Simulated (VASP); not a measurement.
# The low-index faces of Cu, part 3 of 4

How do surface energy, work function and relaxation of Cu depend on the face?

VASP 6.6.1; PBE; plane waves and PAW (Cu).

So far. Step 4 (Relaxing the slab, 7 atoms, face Cu(111)): The run ended after 3 ionic steps, 0.001 eV below its first step, once the forces on the free atoms met EDIFFG = -0.03. Step 5 (Vacuum level and density of states, 7 atoms, face …): The vacuum level lies 4.76 eV above the Fermi level at the upper face; both faces agree, as the slab has next to no dipole.

### Step 6. Surface relaxation, 7 atoms, face Cu(100)

INCAR reads:

```
SYSTEM = Cu
PREC = Normal
ENCUT = 330
EDIFF = 1E-05
NELM = 120
ISMEAR = 1
SIGMA = 0.15
LREAL = .FALSE.
ALGO = Fast
GGA = PE
NBANDS = 47
LASPH = .TRUE.
LORBIT = 11
LWAVE = .FALSE.
LCHARG = .FALSE.
KPAR = 4
IBRION = 2
NSW = 40
ISIF = 2
EDIFFG = -0.03
POTIM = 0.4
MAXMIX = 40
```

POSCAR reads:

```
Cu
1.0
    2.5656253249      0.0000000000      0.0000000000
    0.0000000000      2.5656253249      0.0000000000
    0.0000000000      0.0000000000     25.8850263912
Cu
7
Direct
    0.0000000000      0.0000000000      0.2897428000
    0.5000000000      0.5000000000      0.3598285300
    0.0000000000      0.0000000000      0.4299142700
    0.5000000000      0.5000000000      0.5000000000
    0.0000000000      0.0000000000      0.5700857300
    0.5000000000      0.5000000000      0.6401714700
    0.0000000000      0.0000000000      0.7102572000
```

KPOINTS reads:

```
Automatic mesh
0
Gamma
12 12 1
0 0 0
```

Potentials, in the order of the species: Cu (PBE family, release 64).

The run is started by

```sh
$ mpirun -np 4 vasp_std
```

The log of the run:

```text
[... set-up lines as in an earlier step ...]
 entering main loop
       N       E                     dE             d eps       ncg     rms          rms(c)
DAV:   1     0.613767588386E+03    0.61377E+03   -0.26264E+04  2648   0.169E+03
DAV:   2     0.349394276186E+02   -0.57883E+03   -0.56200E+03  2632   0.385E+02
DAV:   3    -0.286171991681E+02   -0.63557E+02   -0.59152E+02  2765   0.179E+02
DAV:   4    -0.306160603074E+02   -0.19989E+01   -0.19856E+01  2982   0.419E+01
DAV:   5    -0.306656370069E+02   -0.49577E-01   -0.49564E-01  2978   0.517E+00    0.193E+01
RMM:   6    -0.272095536375E+02    0.34561E+01   -0.63149E+01  2640   0.952E+01    0.105E+01
RMM:   7    -0.249721142433E+02    0.22374E+01   -0.12973E+01  2641   0.466E+01    0.206E+00
RMM:   8    -0.250167889522E+02   -0.44675E-01   -0.76482E-01  2685   0.646E+00    0.188E+00
RMM:   9    -0.249418298934E+02    0.74959E-01   -0.28679E-01  2663   0.534E+00    0.360E-01
RMM:  10    -0.249429543699E+02   -0.11245E-02   -0.91270E-02  2840   0.212E+00    0.311E-01
RMM:  11    -0.249423302239E+02    0.62415E-03   -0.19422E-02  2728   0.111E+00    0.213E-01
RMM:  12    -0.249414313704E+02    0.89885E-03   -0.80133E-03  2673   0.866E-01    0.832E-02
RMM:  13    -0.249412457510E+02    0.18562E-03   -0.31563E-03  2952   0.399E-01    0.461E-02
RMM:  14    -0.249412111172E+02    0.34634E-04   -0.77546E-04  2771   0.215E-01    0.522E-02
RMM:  15    -0.249411436445E+02    0.67473E-04   -0.29423E-04  2695   0.147E-01    0.147E-02
RMM:  16    -0.249412068861E+02   -0.63242E-04   -0.14494E-04  2631   0.802E-02    0.134E-02
RMM:  17    -0.249413583140E+02   -0.15143E-03   -0.86642E-05  2153   0.590E-02    0.153E-02
RMM:  18    -0.249413797126E+02   -0.21399E-04   -0.26085E-05  1688   0.504E-02    0.471E-03
RMM:  19    -0.249414212435E+02   -0.41531E-04   -0.14211E-05  1578   0.283E-02    0.469E-03
RMM:  20    -0.249414307506E+02   -0.95072E-05   -0.53602E-06  1517   0.228E-02
   1 F= -.24941431E+02 E0= -.24941999E+02  d E =-.249414E+02
 curvature:   0.00 expect dE= 0.000E+00 dE for cont linesearch  0.000E+00
 trial: gam= 0.00000 g(F)=  0.506E-02 g(S)=  0.000E+00 ort = 0.000E+00 (trialstep = 0.100E+01)
 search vector abs. value=  0.506E-02
 bond charge predicted
       N       E                     dE             d eps       ncg     rms          rms(c)
DAV:   1    -0.249439286930E+02   -0.25074E-02   -0.11220E+00  2912   0.507E+00    0.765E-02
RMM:   2    -0.249450829916E+02   -0.11543E-02   -0.13060E-02  2661   0.117E+00    0.449E-02
RMM:   3    -0.249456964252E+02   -0.61343E-03   -0.62156E-03  3371   0.546E-01    0.585E-02
RMM:   4    -0.249457431299E+02   -0.46705E-04   -0.51837E-04  2886   0.133E-01    0.602E-02
RMM:   5    -0.249457416787E+02    0.14512E-05   -0.96517E-05  2599   0.845E-02
   2 F= -.24945742E+02 E0= -.24946360E+02  d E =-.431093E-02
[...]
3 F= -.24947158E+02 E0= -.24947819E+02  d E =-.572730E-02
[...]
4 F= -.24948670E+02 E0= -.24949377E+02  d E =-.723951E-02
[...]
5 F= -.24948717E+02 E0= -.24949430E+02  d E =-.728584E-02
[...]
6 F= -.24949103E+02 E0= -.24949823E+02  d E =-.386572E-03
 trial-energy change:   -0.000387  1 .order   -0.000363   -0.000433   -0.000294
 step:   4.1494(harm=  4.1494)  dis= 0.00948  next Energy=   -24.949391 (dE=-0.674E-03)
 bond charge predicted
       N       E                     dE             d eps       ncg     rms          rms(c)
DAV:   1    -0.249484892393E+02    0.61413E-03   -0.60331E-01  2730   0.373E+00    0.459E-02
RMM:   2    -0.249491086035E+02   -0.61936E-03   -0.64612E-03  2669   0.856E-01    0.325E-02
RMM:   3    -0.249493905301E+02   -0.28193E-03   -0.27559E-03  2919   0.367E-01    0.342E-02
RMM:   4    -0.249494168490E+02   -0.26319E-04   -0.43808E-04  2980   0.165E-01    0.483E-02
RMM:   5    -0.249494217479E+02   -0.48989E-05   -0.91642E-05  2015   0.581E-02
   7 F= -.24949422E+02 E0= -.24950147E+02  d E =-.705162E-03
 curvature:  -2.21 expect dE=-0.124E-03 dE for cont linesearch -0.383E-04
 trial: gam= 0.00000 g(F)=  0.563E-04 g(S)=  0.000E+00 ort =-0.775E-04 (trialstep = 0.190E+01)
 search vector abs. value=  0.563E-04
 reached required accuracy - stopping structural energy minimisation
```

It took 81 s on 4 MPI ranks of AMD EPYC 7R43, shared host; peak memory 0.69 GiB; 5.3 min of CPU time.

OUTCAR, selected parts (step 6):

```text
   k-points           NKPTS =     28   k-points in BZ     NKDIM =     28   number of bands    NBANDS=     47

   ENCUT  =  330.0 eV  24.25 Ry    4.92 a.u.   3.80  3.80 38.34*2*pi/ulx,y,z

   NELECT =      77.0000    total number of electrons

 E-fermi :   1.4471

 k-point     1 :       0.0000    0.0000    0.0000
  band No.  band energies     occupation
    ...
     37      -0.1015      2.00000
     38      -0.0998      2.00000
     39      -0.0779      2.00000
     40      -0.0779      2.00000
     41       0.3129      2.00000
     42       1.8147     -0.00288
     43       2.6917     -0.00000
     44       5.6072      0.00000
     45       5.9941      0.00000
     46       6.9238      0.00000
    ...

  Total       -0.3004536     -0.3004536      0.6493237      0.0000000      0.0000000      0.0000000
  in kB       -2.8252246     -2.8252246      6.1057178      0.0000000      0.0000000      0.0000000
  external PRESSURE =       0.1517562 kB  Pullay stress =       0.0000000 kB

 POSITION                                       TOTAL-FORCE (eV/Angst)
 -----------------------------------------------------------------------------------
      0.00000      0.00000      7.52182        -0.000000     -0.000000      0.005783
      1.28281      1.28281      9.29424         0.000000      0.000000     -0.017668
      0.00000      0.00000     11.11997        -0.000000     -0.000000      0.019596
      1.28281      1.28281     12.94251         0.000000     -0.000000     -0.000000
      0.00000      0.00000     14.76506         0.000000      0.000000     -0.019596
      1.28281      1.28281     16.59079         0.000000     -0.000000      0.017668
      0.00000      0.00000     18.36321         0.000000     -0.000000     -0.005783
 -----------------------------------------------------------------------------------
    total drift:                                0.000000     -0.000000      0.000000

  FREE ENERGIE OF THE ION-ELECTRON SYSTEM (eV)
  ---------------------------------------------------
  free  energy   TOTEN  =       -24.9494217479 eV

  energy  without entropy=      -24.9515973541  energy(sigma->0) =      -24.95014695

[... 1 part as in an earlier step ...]

[... 15 further parts left out ...]
```

The run keeps the 16 symmetry operations of its start, so it cannot find a distortion of lower symmetry.

Step by step:

```
step  energy less that of the first step (eV)  largest force (eV/Å)
   1                                   0.0000                0.1964
   2                                  -0.0043                0.1056
   3                                  -0.0057                0.0915
   4                                  -0.0072                0.0579
   5                                  -0.0073                0.0599
   6                                  -0.0077                0.0359
   7                                  -0.0080                0.0196
```

The atoms that moved most (Å):

| atom | dx | dy | dz | length |
| --- | --- | --- | --- | --- |
| Cu7 | 0.000 | 0.000 | -0.022 | 0.022 |
| Cu1 | 0.000 | 0.000 | 0.022 | 0.022 |
| Cu6 | 0.000 | 0.000 | 0.020 | 0.020 |
| Cu2 | 0.000 | 0.000 | -0.020 | 0.020 |
| Cu5 | 0.000 | 0.000 | 0.008 | 0.008 |
| Cu3 | 0.000 | 0.000 | -0.008 | 0.008 |

The relaxed structure:

```
Cu
1.0
     2.56563    0.00000    0.00000
     0.00000    2.56563    0.00000
     0.00000    0.00000   25.88503
Cu
7
Direct
  0.00000 0.00000 0.29059
  0.50000 0.50000 0.35906
  0.00000 0.00000 0.42959
  0.50000 0.50000 0.50000
  0.00000 0.00000 0.57041
  0.50000 0.50000 0.64094
  0.00000 0.00000 0.70941
```

Numbers from this step:

| Property | Result |
| --- | --- |
| electronic cycles | 55 |
| free energy (TOTEN) | -24.95 eV |
| energy at zero smearing | -24.95 eV |
| Fermi energy | 1.447 eV |

The run ended after 7 ionic steps, 0.008 eV below its first step, once the forces on the free atoms met EDIFFG = -0.03.

### Step 7. Potential and states of the slab, 7 atoms, face Cu(100)

INCAR reads:

```
SYSTEM = Cu
PREC = Normal
ENCUT = 330
EDIFF = 1E-06
NELM = 120
ISMEAR = 1
SIGMA = 0.15
LREAL = .FALSE.
ALGO = Fast
GGA = PE
NBANDS = 47
LASPH = .TRUE.
LORBIT = 11
LWAVE = .FALSE.
LCHARG = .TRUE.
KPAR = 4
IDIPOL = 3
LDIPOL = .TRUE.
DIPOL = 0.5 0.5 0.5
LVHAR = .TRUE.
LVACPOTAV = .TRUE.
NEDOS = 1500
```

POSCAR reads:

```
Cu
1.0
    2.5656253249      0.0000000000      0.0000000000
    0.0000000000      2.5656253249      0.0000000000
    0.0000000000      0.0000000000     25.8850263912
Cu
7
Direct
    0.0000000000      0.0000000000      0.2905857476
    0.5000000000      0.5000000000      0.3590585594
    0.0000000000      0.0000000000      0.4295908707
    0.5000000000      0.5000000000      0.5000000000
    0.0000000000      0.0000000000      0.5704091293
    0.5000000000      0.5000000000      0.6409414406
    0.0000000000      0.0000000000      0.7094142524
```

KPOINTS is that of step 6.

The run is started by

```sh
$ mpirun -np 4 vasp_std
```

The log of the run:

```text
[... set-up lines as in an earlier step ...]
 entering main loop
       N       E                     dE             d eps       ncg     rms          rms(c)
DAV:   1     0.614753280073E+03    0.61475E+03   -0.26265E+04  2648   0.169E+03
DAV:   2     0.355101514947E+02   -0.57924E+03   -0.56200E+03  2632   0.385E+02
DAV:   3    -0.286345659548E+02   -0.64145E+02   -0.59679E+02  2793   0.180E+02
DAV:   4    -0.306405567410E+02   -0.20060E+01   -0.19937E+01  2962   0.420E+01
DAV:   5    -0.306903462169E+02   -0.49789E-01   -0.49778E-01  2972   0.515E+00    0.193E+01
RMM:   6    -0.272057666101E+02    0.34846E+01   -0.63031E+01  2806   0.951E+01    0.105E+01
RMM:   7    -0.249832811522E+02    0.22225E+01   -0.12920E+01  2768   0.466E+01    0.212E+00
RMM:   8    -0.250241065208E+02   -0.40825E-01   -0.77517E-01  2828   0.657E+00    0.189E+00
RMM:   9    -0.249493037823E+02    0.74803E-01   -0.29750E-01  2867   0.539E+00    0.363E-01
RMM:  10    -0.249510227506E+02   -0.17190E-02   -0.97083E-02  3077   0.215E+00    0.309E-01
RMM:  11    -0.249502886392E+02    0.73411E-03   -0.19915E-02  2927   0.114E+00    0.216E-01
RMM:  12    -0.249493351486E+02    0.95349E-03   -0.85410E-03  2887   0.914E-01    0.910E-02
RMM:  13    -0.249491385966E+02    0.19655E-03   -0.33398E-03  3187   0.409E-01    0.474E-02
RMM:  14    -0.249491191021E+02    0.19495E-04   -0.83616E-04  3053   0.221E-01    0.536E-02
RMM:  15    -0.249490620951E+02    0.57007E-04   -0.30721E-04  2956   0.150E-01    0.144E-02
RMM:  16    -0.249491334690E+02   -0.71374E-04   -0.15033E-04  3143   0.795E-02    0.134E-02
RMM:  17    -0.249492868577E+02   -0.15339E-03   -0.89436E-05  3054   0.611E-02    0.159E-02
RMM:  18    -0.249493093176E+02   -0.22460E-04   -0.25799E-05  2890   0.480E-02    0.417E-03
RMM:  19    -0.249493490874E+02   -0.39770E-04   -0.14621E-05  2674   0.214E-02    0.343E-03
RMM:  20    -0.249493581542E+02   -0.90669E-05   -0.34257E-06  2062   0.142E-02    0.335E-03
RMM:  21    -0.249493768000E+02   -0.18646E-04   -0.23052E-06  1859   0.153E-02    0.247E-03
RMM:  22    -0.249493843843E+02   -0.75843E-05   -0.80888E-07  1724   0.846E-03    0.124E-03
RMM:  23    -0.249493895188E+02   -0.51346E-05   -0.51791E-07  1731   0.606E-03    0.560E-04
RMM:  24    -0.249493899279E+02   -0.40905E-06   -0.10973E-07  1586   0.315E-03
 [... a notice as in an earlier step ...]

   1 F= -.24949390E+02 E0= -.24950110E+02  d E =0.216082E-02
```

It took 30 s on 4 MPI ranks; peak memory 0.6 GiB.

From OUTCAR (step 7):

```text
   NELECT =      77.0000    total number of electrons

 dipolmoment           0.000000      0.000000     -0.000000 electrons x Angstroem

 E-fermi :   1.4493

 k-point     1 :       0.0000    0.0000    0.0000
  band No.  band energies     occupation
    ...
     37      -0.0955      2.00000
     38      -0.0939      2.00000
     39      -0.0741      2.00000
     40      -0.0741      2.00000
     41       0.3153      2.00000
     42       1.8152     -0.00302
     43       2.6926     -0.00000
     44       5.5946      0.00000
     45       5.9915      0.00000
     46       6.9067      0.00000
    ...

  Total       -1.0390149     -1.0390149     -0.1150566      0.0000000     -0.0000000     -0.0000000
  in kB       -9.7700613     -9.7700613     -1.0818995      0.0000000     -0.0000000     -0.0000000
  external PRESSURE =      -6.8740074 kB  Pullay stress =       0.0000000 kB

 POSITION                                       TOTAL-FORCE (eV/Angst)
 -----------------------------------------------------------------------------------
      0.00000      0.00000      7.52182        -0.000000      0.000000      0.010135
      1.28281      1.28281      9.29424        -0.000000     -0.000000     -0.012901
      0.00000      0.00000     11.11997         0.000000      0.000000      0.010003
      1.28281      1.28281     12.94251        -0.000000      0.000000      0.000000
      0.00000      0.00000     14.76506         0.000000      0.000000     -0.010003
      1.28281      1.28281     16.59079        -0.000000     -0.000000      0.012901
      0.00000      0.00000     18.36321        -0.000000      0.000000     -0.010135
 -----------------------------------------------------------------------------------
    total drift:                                0.000000      0.000000     -0.000000

  FREE ENERGIE OF THE ION-ELECTRON SYSTEM (eV)
  ---------------------------------------------------
  free  energy   TOTEN  =       -24.9493899279 eV

  energy  without entropy=      -24.9515507488  energy(sigma->0) =      -24.95011020

 vacuum level on the upper side and lower side of the slab         5.895         5.895

[... 7 parts as in an earlier step ...]

[... 10 further parts left out ...]
```

Numbers from this step:

| Property | Result |
| --- | --- |
| electronic cycles | 24 |
| Fermi energy | 1.449 eV |
| vacuum levels | 5.913, 5.913 eV |
| work functions of the upper and lower face | 4.464, 4.464 eV |

The planar average of the electrostatic potential oscillates, so the rows of the table below give means over windows of 1.83 Å about each position, cut where the curve ends. Its maxima inside the range that stand out by 2 % of the span (Å: eV): 8.4: -1.85, 10.2: -1.36, 12.1: -1.44, 13.8: -1.44, 15.6: -1.36, 17.5: -1.85. Its minima: 7.5: -12.4, 9.3: -12.6, 11.1: -12.5, 12.9: -12.5, 14.8: -12.5, 16.6: -12.6, 18.3: -12.4.

Zero at the Fermi level. Planar average of the electrostatic potential against height; means over each step:

height (Å), planar average of the electrostatic potential (eV) and a bar from the least value:
```
     0.92        4.5 ##############################
     2.75        4.5 ##############################
     4.58        4.4 ##############################
     6.41        0.0 ###################
     8.23       -7.8 
    10.07       -7.5 #
    11.89       -7.5 #
    13.73       -7.5 #
    15.55       -7.4 #
    17.38       -7.8 
    19.21       -2.4 #############
    21.05        4.4 ##############################
    22.88        4.5 ##############################
    24.70        4.5 ##############################
```

Density of states in the PAW spheres, an atom over height of the layer and energy from the Fermi level.

Ten even steps from '0' (0.03 states/eV) to '9' (5.39 states/eV), each cell a mean:
```
0000000
0000000
0000000
0000000
1000001
7554557
9666669
8566658
6655566
3566653
2444442
2433342
1322231
0111110
0000000
0000000
0000000
0000000
0000000
0000000
0000000
0000000
```
Columns: height of the layer (Å) from 7.5 to 18.4; rows upwards: energy from the Fermi level (eV) from -7.9 to 0.5.

Valence density in the ca plane at fractional y = 0.000, with atoms of Cu within 0.2 Å of it. It is the smooth field of the valence electrons, not physical close to the nuclei.

Ten steps, logarithmic in the rise over the least value, from '0' (0 e/Å³) to '9' (15 e/Å³), each cell a mean:
```
89732111269963111126996311113798520000000000
66521111246642111124664211112566310000000000
33221111223322111122332211112233210000000000
22211221122221122112222112211222100000000000
22221221122221122112222112212222110000000000
45321111235532111123553211112354210000000000
88631111258862111126886211113688520000000000
99842111379973111137997311114799620000000000
```
Columns run along c (16.0 Å, from fractional 0.28 to 0.90 of the cell), rows up along a (2.6 Å). Atoms in or near the plane, at fractional coordinates: Cu at (0.29, 0.00), Cu at (0.43, 0.00), Cu at (0.57, 0.00), Cu at (0.71, 0.00).

The map of layer states is cut here 0.5 eV above the Fermi level, so it leaves out the states above that.

The vacuum level lies 4.46 eV above the Fermi level at the upper face; both faces agree, as the slab has next to no dipole.

The program found no field-free point at its default tolerance, and its printed vacuum level lies off the flat part of the planar average, by -0.02 eV at the upper face; the levels here are read from the flat part.

On this mesh the fine structure of the density of states is sampling noise, and high empty states may be cut by the number of bands.

(Part 3 of 4 ends here.)

[Lines on the potential files, build, host, timing and source positions are cut from VASP's logs without a mark.]

[Logs are printed without paths, hosts, clocks, repeated set-up lines and the standing remarks that a program may print on its own settings, such as how far it seeks lower states.]

[Hosts, paths, dates, database ids (printed as entryN), source tags and the programs' standing remarks are cut or masked in the printed files.]

[Runs that stopped without an error message from VASP are left out.]

[In band tables of VASP the shares of atoms and orbitals are scaled to a sum of 1 inside the atoms' spheres.]
